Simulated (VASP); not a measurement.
Computed with vdW-DF-cx, VASP's PBE PAW potentials (set 64) (plane waves; VASP 6.6.1).

A VASP calculation is set up with these files.

**KPOINTS**
```
k-points along high-symmetry lines
15
Line-mode
Reciprocal
  0.000000   0.000000   0.000000 ! GAMMA
 -0.500000  -0.500000   0.000000 ! X

 -0.500000  -0.500000   0.000000 ! X
 -0.375000  -0.375000   0.250000 ! U

 -0.375000  -0.000000   0.375000 ! K
  0.000000   0.000000   0.000000 ! GAMMA

  0.000000   0.000000   0.000000 ! GAMMA
 -0.000000  -0.000000   0.500000 ! L

 -0.000000  -0.000000   0.500000 ! L
 -0.500000  -0.250000   0.250000 ! W

 -0.500000  -0.250000   0.250000 ! W
 -0.500000  -0.500000   0.000000 ! X
```

**INCAR**
```
SYSTEM = HgS
PREC = Accurate; ENCUT = 520; LREAL = .False.
LASPH = .True.; ICHARG = 11
EDIFF = 1E-7; NELM = 100; ALGO = Normal
LMAXMIX = 6
ISMEAR = 0; SIGMA = 0.05
GGA = CX; LUSE_VDW = .True.; AGGAC = 0.0
LWAVE = .False.; LCHARG = .False.; LORBIT = 11
```

**POSCAR**
```
HgS
1
    0.0000000000     2.9577339118     2.9577339118
    2.9577339118     0.0000000000     2.9577339118
    2.9577339118     2.9577339118     0.0000000000
Hg S
1 1
Direct
  0.0000000000   0.0000000000   0.0000000000
  0.2500000000   0.2500000000   0.2500000000
```

POTCAR, in this order: Hg S (PBE.64 set). Program: vasp_std. Read from the step before: CHGCAR.

The resulting files:

### OUTCAR
```
 ion  position               nearest neighbor table
   1  0.000  0.000  0.000-   2 2.56   2 2.56   2 2.56   2 2.56
   2  0.250  0.250  0.250-   1 2.56   1 2.56   1 2.56   1 2.56
  LATTYP: Found a face centered cubic cell.
 ALAT       =     5.9154678236
 Subroutine PRICEL returns:
 Original cell was already a primitive cell.
 Subroutine GETGRP returns: Found 24 space group operations
The static configuration has the point symmetry T_d .
The dynamic configuration has the point symmetry T_d .
 Subroutine INISYM returns: Found 24 space group operations
   k-points           NKPTS =     90   k-points in BZ     NKDIM =     90   number of bands    NBANDS=     13
   number of dos      NEDOS =    301   number of ions     NIONS =      2
   total plane-waves  NPLWV =  32768
   dimension x,y,z NGX =    32 NGY =   32 NGZ =   32
   dimension x,y,z NGXF=    64 NGYF=   64 NGZF=   64
   ions per type =               1   1
   PREC   = accura    normal or accurate (medium, high low for compatibility)
   ISTART =      0    job   : 0-new  1-cont  2-samecut
   ICHARG =     11    charge: 1-file 2-atom 10-const
   ISPIN  =      1    spin polarized calculation?
   LNONCOLLINEAR =      F non collinear calculations
   LSORBIT =      F    spin-orbit coupling
   INIWAV =      1    electr: 0-lowe 1-rand  2-diag
   ENCUT  =  520.0 eV  38.22 Ry    6.18 a.u.   7.78  7.78  7.78*2*pi/ulx,y,z
   NELM   =    100;   NELMIN=  2; NELMDL= -5     # of ELM steps
   EDIFF  = 0.1E-06   stopping-criterion for ELM
   LREAL  =      F    real-space projection
   NLSPLINE    = F    spline interpolate recip. space projectors
   LMAXMIX     =    6 max onsite mixed and CHGCAR
   VOSKOWN=      0    Vosko Wilk Nusair interpolation
   EDIFFG = 0.1E-05   stopping-criterion for IOM
   NSW    =      0    number of steps for IOM
   NBLOCK =      1;   KBLOCK =      1    inner block; outer block
   IBRION =     -1    ionic relax: 0-MD 1-quasi-New 2-CG
   NFREE  =      0    steps in history (QN), initial steepest desc. (CG)
   ISIF   =      2    stress and relaxation
   ISYM   =      2    0-nonsym 1-usesym 2-fastsym
   TEIN   =    0.0    initial temperature
   TEBEG  =    0.0;   TEEND  =   0.0 temperature during run
   SMASS  =  -3.00    Nose mass-parameter (am)
   PSTRESS=    0.0 pullay stress
   NELECT =      18.0000    total number of electrons
   EFERMI =   0.00;   METHOD = LEGACY
   ISMEAR =     0;   SIGMA  =   0.05  broadening in eV -4-tet -1-fermi 0-gaus
   IALGO  =     38    algorithm
   LDIAG  =      T    sub-space diagonalisation (order eigenvalues)
   IMIX   =      4    mixing-type and parameters
     AMIX     =   0.40;   BMIX     =  1.00
     AMIX_MAG =   1.60;   BMIX_MAG =  1.00
     AMIN     =   0.10
   GGA     = CX    functional components
   VOSKOWN =     0    Vosko Wilk Nusair interpolation
   LHFCALC =     F    Hartree Fock is set to
   LHFONE  =     F    Hartree Fock one center treatment
   AEXX    =    0.0000 exact exchange contribution
   LUSE_VDW   =     T    switch on vdW DFT
   IVDW    =     0    specifies the selected vdW correction
   LEPSILON=     F    determine dielectric tensor
   LRPA    =     F    only Hartree local field effects (RPA)
  energy-cutoff  :      520.00
  volume of cell :       51.75
      direct lattice vectors                 reciprocal lattice vectors
     0.000000000  2.957733912  2.957733912    -0.169048337  0.169048337  0.169048337
     2.957733912  0.000000000  2.957733912     0.169048337 -0.169048337  0.169048337
     2.957733912  2.957733912  0.000000000     0.169048337  0.169048337 -0.169048337
 k-point     1 :   0.0000 0.0000 0.0000  plane waves:    1411
 k-point     2 :  -0.0357-0.0357 0.0000  plane waves:    1403
 k-point     3 :  -0.0714-0.0714 0.0000  plane waves:    1399
 k-point     4 :  -0.1071-0.1071 0.0000  plane waves:    1411
 k-point     5 :  -0.1429-0.1429 0.0000  plane waves:    1399
 k-point     6 :  -0.1786-0.1786 0.0000  plane waves:    1383
 k-point     7 :  -0.2143-0.2143 0.0000  plane waves:    1375
 k-point     8 :  -0.2500-0.2500 0.0000  plane waves:    1387
 k-point     9 :  -0.2857-0.2857 0.0000  plane waves:    1383
...
```

**OSZICAR**
```
       N       E                     dE             d eps       ncg     rms          rms(c)
DAV:   1     0.118237904582E+03    0.11824E+03   -0.89622E+03  2380   0.125E+03
DAV:   2     0.508153413143E+01   -0.11316E+03   -0.10767E+03  2640   0.289E+02
DAV:   3     0.340118999044E+00   -0.47414E+01   -0.46903E+01  2775   0.596E+01
DAV:   4     0.303361941630E+00   -0.36757E-01   -0.36737E-01  2645   0.536E+00
DAV:   5     0.302847714475E+00   -0.51423E-03   -0.51422E-03  2830   0.628E-01
DAV:   6     0.302836871329E+00   -0.10843E-04   -0.10843E-04  2705   0.850E-02
DAV:   7     0.302836589575E+00   -0.28175E-06   -0.28164E-06  2835   0.129E-02
DAV:   8     0.302836581929E+00   -0.76463E-08   -0.76884E-08  2116   0.205E-03
   1 F= 0.30283658E+00 E0= 0.30445448E+00  d E =-.323581E-02
```

OUTCAR:
```
 val. band max:        1.7132381720   @ k =   0.0000   0.0000   0.0000

 cond. band min:       1.8422738817   @ k =   0.0000   0.0000   0.0357



 k-point     1 :       0.0000    0.0000    0.0000
  band No.  band energies     occupation
      1     -11.3151      2.00000
      2      -5.1919      2.00000
      3      -5.1919      2.00000
      4      -5.1919      2.00000
      5      -4.3478      2.00000
      6      -4.3478      2.00000
      7       1.1375      2.00000
      8       1.7132      1.49219
      9       1.7132      1.49219
     10       1.7132      1.49219
     11       7.7198      0.00000
     12       7.7198      0.00000
     13       7.7198      0.00000

 k-point     2 :      -0.0357   -0.0357    0.0000
  band No.  band energies     occupation
      1     -11.3069      2.00000
      2      -5.1930      2.00000
      3      -5.1862      2.00000
      4      -5.1862      2.00000
      5      -4.3505      2.00000
      6      -4.3460      2.00000
      7       0.9562      2.00000
      8       1.6801      1.89032
      9       1.6801      1.89032
     10       1.9030      0.00000
     11       7.6250      0.00000
     12       7.7579      0.00000
     13       7.7579      0.00000

 k-point     3 :      -0.0714   -0.0714    0.0000
  band No.  band energies     occupation
      1     -11.2826      2.00000
      2      -5.1956      2.00000
      3      -5.1693      2.00000
      4      -5.1693      2.00000
      5      -4.3583      2.00000
      6      -4.3407      2.00000
      7       0.6371      2.00000
      8       1.5839      1.99998
      9       1.5839      1.99998
     10       2.2460      0.00000
     11       7.3789      0.00000
     12       7.8697      0.00000
     13       7.8697      0.00000

 k-point     4 :      -0.1071   -0.1071    0.0000
  band No.  band energies     occupation
      1     -11.2434      2.00000
      2      -5.1986      2.00000
      3      -5.1415      2.00000
      4      -5.1415      2.00000
...
```

The density is held fixed in this step, so its total energy and stress have no physical meaning. Unless said otherwise, spin-orbit coupling is left out, though it shifts the bands of the heavy elements here.

The compound is HgS in the zinc blende structure, metacinnabar; cinnabar is the stable form. It was relaxed first.
